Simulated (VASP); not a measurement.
Input:

```
Sn
1.0
    0.00000     3.26896     3.26896
    3.26896     0.00000     3.26896
    3.26896     3.26896     0.00000
Sn
2
Cartesian
  0.00000   0.00000   0.00000
  1.63448   1.63448   1.63448
```

All values below come from PBEsol GGA, VASP's PBE PAW potentials (set 64) (plane waves; VASP). Numerical set-up: 480 eV cut-off, 10×10×10 Γ-centred mesh, first-order Methfessel-Paxton smearing of 0.10 eV, potentials Sn_d.

Energy and stress use the plane-wave basis of the starting cell.

Q: The ions, cell shape and volume at an external pressure of 15.0 GPa are relaxed. Predict the relaxed structure.

A: 
```
Sn
1.0
    0.00000     3.04336     3.04336
    3.04336     0.00000     3.04336
    3.04336     3.04336     0.00000
Sn
2
Direct
  0.00000   0.00000   0.00000
  0.25000   0.25000   0.25000
```
Space group Fd-3m (227), at a tolerance of 0.03 Å.

Q: How do energy and volume change from the first to the last step?

A: The energy (σ→0) changes by +255.2 meV/atom and the volume by -19.3 %, in 5 ionic steps.

```tsv
step	E(σ→0) (eV)	max force (eV/Å)	pressure (GPa)	volume (Å³)
1	-8.4625	0.000	-0.01	69.86
2	-4.4955	0.000	73.65	41.72
3	-8.0398	0.000	13.19	57.37
4	-7.9793	0.000	14.45	56.67
5	-7.9520	0.000	15.01	56.38
```

The compound is Sn in the diamond structure, grey tin, stable below 13 °C at ambient pressure. This run relaxes it under an external pressure of 15 GPa, where real tin takes denser structures, so the compressed diamond cell is hypothetical. Symmetry was kept, so distortions that lower it aren't found.
